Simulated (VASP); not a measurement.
The input files of a VASP run:

POSCAR:
```
MnSb
1
    2.1218315379    -3.6751201167    -0.0000000000
    2.1218315379     3.6751201167     0.0000000000
    0.0000000000     0.0000000000     5.8601336301
Mn Sb
2 2
Direct
  0.0000000000   0.0000000000   0.5000000000
  0.0000000000   0.0000000000   0.0000000000
  0.3333330000   0.6666670000   0.2500000000
  0.6666670000   0.3333330000   0.7500000000
```

### KPOINTS
```
Automatic mesh
0
Gamma
8 8 5
0 0 0
```

**INCAR**
```
# general
SYSTEM    =  MnSb
PREC      =  Accurate
ENCUT     =  520
LREAL     =  .FALSE.
LASPH     =  .TRUE.

# electronic loop
EDIFF     =  1E-6
NELM      =  100
ALGO      =  Normal
LMAXMIX   =  4

# smearing
ISMEAR    =  1
SIGMA     =  0.1

# functional
GGA       =  ML
LUSE_VDW  =  .TRUE.
AGGAC     =  0.0
ZAB_VDW   =  -1.8867

# spin
ISPIN     =  2
MAGMOM    =  -3.4 -3.4 0.1 0.1

# ions
IBRION    =  2
NSW       =  60
ISIF      =  3
EDIFFG    =  -0.02

# output
LWAVE     =  .FALSE.
LCHARG    =  .FALSE.
LORBIT    =  10
```

POTCAR, in this order: Mn_pv Sb (PBE.64 set). Program: vasp_std.

**Question.** Translate this vdW-DF2 calculation to Quantum ESPRESSO's pw.x.

**Answer.** One equivalent input (not run):
```
&CONTROL
  calculation = 'vc-relax'
  pseudo_dir = './pseudo'
  outdir = './out'
  tprnfor = .true.
  tstress = .true.
  nstep = 60
  forc_conv_thr = 0.00078
/
&SYSTEM
  ibrav = 0
  nat = 4
  ntyp = 2
  ecutwfc = 96
  occupations = 'smearing'
  smearing = 'methfessel-paxton'
  degauss = 0.00735
  input_dft = 'vdw-df2'
  nspin = 2
  starting_magnetization(1) = -0.34
  starting_magnetization(2) = 0.01
/
&ELECTRONS
  conv_thr = 7.3e-08
  electron_maxstep = 100
/
&IONS
/
&CELL
/
ATOMIC_SPECIES
  Mn 54.938 Mn.upf
  Sb 121.760 Sb.upf
CELL_PARAMETERS angstrom
     2.1218315   -3.6751201   -0.0000000
     2.1218315    3.6751201    0.0000000
     0.0000000    0.0000000    5.8601336
ATOMIC_POSITIONS crystal
  Mn   0.0000000  0.0000000  0.5000000
  Mn   0.0000000  0.0000000  0.0000000
  Sb   0.3333330  0.6666670  0.2500000
  Sb   0.6666670  0.3333330  0.7500000
K_POINTS automatic
  8 8 5 0 0 0
```
Limits of the translation: the potentials are each code's own (VASP's PAW set, PseudoDojo norm-conserving files in pw.x), so ENCUT and ecutwfc are chosen apart and not converted; conv_thr bounds pw.x's estimated SCF error, while EDIFF bounds the energy change between steps; starting_magnetization is a fraction of the valence charge and MAGMOM a moment in μB, so they match only roughly; forc_conv_thr acts on force components and is met together with etot_conv_thr.

The compound is MnSb in the NiAs type structure. This run relaxes it. Symmetry was kept, so distortions that lower it aren't found. The start is the result of an earlier pass.
